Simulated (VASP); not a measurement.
A cell of InAs (zinc blende) near equilibrium:

```xyz
2
Lattice="0.0000 3.0929 3.0929 3.0929 0.0000 3.0929 3.0929 3.0929 0.0000" Properties=species:S:1:pos:R:3 pbc="T T T"
In     0.0000     0.0000     0.0000
As     1.5465     1.5465     1.5465
```

All values below come from PBE GGA, VASP's PBE PAW potentials (set 64) (plane waves; VASP).

```json
[
 {"run": "as it is", "ΔE (meV/atom)": "0.0", "σxx": "0.07", "σyy": "0.07", "σzz": "0.07", "largest shear component, with its sign (GPa)": "0.00"},
 {"run": "after one change", "ΔE (meV/atom)": "27.7", "σxx": "-2.31", "σyy": "-3.52", "σzz": "-3.52", "largest shear component, with its sign (GPa)": "0.00"}
]
```
Stress is in GPa, positive when the cell is compressed.

Q: What was changed between the two runs?
A) biaxial strain of -2.0 % in the yz plane
B) biaxial strain of +4.0 % in the yz plane
C) uniaxial strain of +1.0 % along y

A: B, biaxial strain of +4.0 % in the yz plane

The compound is InAs in the zinc blende structure.
